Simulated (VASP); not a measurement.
Here is the system:

```xyz
6
Lattice="4.2009 0.0000 0.0000 0.0000 4.2009 0.0000 0.0000 0.0000 2.6867" Properties=species:S:1:pos:R:3 pbc="T T T"
Si     0.0000     0.0000     0.0000
Si     2.1005     2.1005     1.3434
O      1.2857     1.2857     0.0000
O      3.3862     0.8147     1.3434
O      0.8147     3.3862     1.3434
O      2.9152     2.9152     0.0000
```

Calculation: PBE GGA with D4 dispersion, VASP's PBE PAW potentials (set 64) (plane waves; VASP 6.6.1). Run with 520 eV cut-off, 6×6×9 Γ-centred mesh, tetrahedra with Blöchl corrections, potentials Si O.

The cores are frozen, which limits the accuracy of field gradients.

Give the principal components of the electric field gradient (V/Å²) and the asymmetry η at each nucleus.

```csv
atom,Vxx,Vyy,Vzz,η
Si1,-16.9,-3.1,20.0,0.69
Si2,-16.9,-3.1,20.0,0.69
O3,64.0,48.2,-112.3,0.14
O4,64.0,48.2,-112.3,0.14
O5,64.0,48.2,-112.3,0.14
O6,64.0,48.2,-112.3,0.14
```

The compound is SiO2 in the rutile structure, stishovite, a high-pressure form. It was relaxed first.
